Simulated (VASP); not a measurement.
```
CELL_PARAMETERS angstrom
      4.07301     0.00000     0.00000
      0.00000     4.07301     0.00000
      0.00000     0.00000     4.07301
ATOMIC_POSITIONS crystal
  Cs 0.00000 0.00000 0.00000
  Cl 0.50000 0.50000 0.50000
```

Method: PBEsol GGA, VASP's PBE PAW potentials (set 64) (plane waves; VASP). Run with 480 eV cut-off, 6×6×6 Γ-centred mesh, Gaussian smearing of 0.050 eV, potentials Cs_sv Cl.

Stress in GPa, positive for a compressed cell; the cube axes lie along x, y and z, and the ions stay on their sites.

```csv
strain,σxx,σyy,σzz
none,-0.02,-0.02,-0.02
"εxx = -1.0 %, εyy = -1.0 %, εzz = -1.0 %",0.58,0.58,0.58
"εxx = +0.5 %, εzz = +0.5 %",-0.25,-0.11,-0.25
"εyy = +1.0 %, εzz = +1.0 %",-0.19,-0.47,-0.47
"εxx = -2.0 %, εyy = -2.0 %, εzz = -2.0 %",1.30,1.30,1.30
```

**Question.** Fit C11 and C12 to these rows, and predict the stress for εxx = +4.0 %, εyy = +4.0 %, εzz = +4.0 %.

**Answer.** Least squares on Δσ_i = −C11 ε_i − C12 (ε_j + ε_k) over all components shown gives C11 = 40 GPa and C12 = 12 GPa, and so σxx, σyy, σzz = -2.57, -2.57, -2.57 GPa. The run gave -1.61, -1.61, -1.61 GPa; the difference holds the non-linear terms and numerical noise. The fitted constants are averages over finite strains, not zero-strain values: the crystal stiffens under compression, and the compressed rows pull C12 above what the two biaxial rows alone give.

Left out are shears, moved atoms, failed runs and, from the fit, strains over 2.5 %.

The compound is CsCl in the CsCl type structure.
